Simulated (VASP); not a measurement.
OSZICAR of a VASP run on TiS₂ (1T layered):

File OSZICAR:
```
       N       E                     dE             d eps       ncg     rms          rms(c)
DAV:   1     0.191243987268E+03    0.19124E+03   -0.10393E+04  4608   0.126E+03
DAV:   2    -0.215658042093E+00   -0.19146E+03   -0.18911E+03  5288   0.347E+02
DAV:   3    -0.174668689789E+02   -0.17251E+02   -0.16901E+02  6848   0.992E+01
DAV:   4    -0.179275096969E+02   -0.46064E+00   -0.46046E+00  6176   0.165E+01
DAV:   5    -0.179449307408E+02   -0.17421E-01   -0.17420E-01  7216   0.277E+00    0.144E+01
RMM:   6    -0.148878150016E+02    0.30571E+01   -0.22723E+01  5967   0.386E+01    0.724E+00
RMM:   7    -0.140615812366E+02    0.82623E+00   -0.24929E+00  5555   0.169E+01    0.524E+00
RMM:   8    -0.142480030785E+02   -0.18642E+00   -0.31099E+00  6309   0.123E+01    0.342E+00
RMM:   9    -0.141395729177E+02    0.10843E+00   -0.94529E-01  5652   0.105E+01    0.225E+00
RMM:  10    -0.140939582308E+02    0.45615E-01   -0.28955E-01  6263   0.394E+00    0.519E-01
RMM:  11    -0.140920751599E+02    0.18831E-02   -0.13407E-01  6571   0.209E+00    0.214E-01
RMM:  12    -0.141001961508E+02   -0.81210E-02   -0.79591E-02  7098   0.131E+00    0.378E-01
RMM:  13    -0.141032704500E+02   -0.30743E-02   -0.38224E-02  6842   0.101E+00    0.584E-01
RMM:  14    -0.141042460351E+02   -0.97559E-03   -0.15878E-02  6602   0.611E-01    0.521E-01
RMM:  15    -0.141049219173E+02   -0.67588E-03   -0.79516E-03  6834   0.432E-01    0.543E-01
RMM:  16    -0.141050481051E+02   -0.12619E-03   -0.33294E-03  6931   0.268E-01    0.555E-01
RMM:  17    -0.141050074178E+02    0.40687E-04   -0.12374E-03  6362   0.183E-01    0.500E-01
RMM:  18    -0.141047241993E+02    0.28322E-03   -0.82952E-04  5967   0.221E-01    0.323E-01
RMM:  19    -0.141048151679E+02   -0.90969E-04   -0.35648E-04  5509   0.850E-02    0.354E-01
RMM:  20    -0.141046638915E+02    0.15128E-03   -0.19661E-04  5650   0.102E-01    0.282E-01
RMM:  21    -0.141044476778E+02    0.21621E-03   -0.66812E-04  6478   0.228E-01    0.663E-02
RMM:  22    -0.141044411655E+02    0.65122E-05   -0.29396E-04  5954   0.123E-01    0.390E-02
RMM:  23    -0.141044432972E+02   -0.21316E-05   -0.51923E-05  4122   0.397E-02
   1 F= -.14104443E+02 E0= -.14104477E+02  d E =-.141044E+02
       N       E                     dE             d eps       ncg     rms          rms(c)
DAV:   1    -0.141047381019E+02   -0.29694E-03   -0.32141E-02  5624   0.854E-01    0.756E-02
RMM:   2    -0.141048178853E+02   -0.79783E-04   -0.89084E-04  4848   0.224E-01    0.464E-02
RMM:   3    -0.141048275693E+02   -0.96840E-05   -0.18933E-04  5255   0.115E-01    0.262E-02
RMM:   4    -0.141048284574E+02   -0.88806E-06   -0.44156E-05  4703   0.493E-02
   2 F= -.14104828E+02 E0= -.14104862E+02  d E =-.385160E-03
```

Problem. Which electronic solver shows in the log?

Solution. It is blocked Davidson (ALGO = Normal, or the opening steps of other solvers) and then RMM-DIIS (ALGO = Fast or VeryFast). The INCAR had ALGO = Fast.

Problem. Can the final energy be trusted as converged?

Solution. The calculation finished and met its thresholds. It stopped with EDIFF = 1E-5, NELM = 100, NSW = 20 and EDIFFG = -0.03 after 2 ionic steps (optB88-vdW, plane waves, VASP's PBE PAW potentials (set 64)).

The compound is TiS2 in the 1T layered structure. This run relaxes the ions in a fixed cell. Symmetry was kept, so distortions that lower it aren't found.
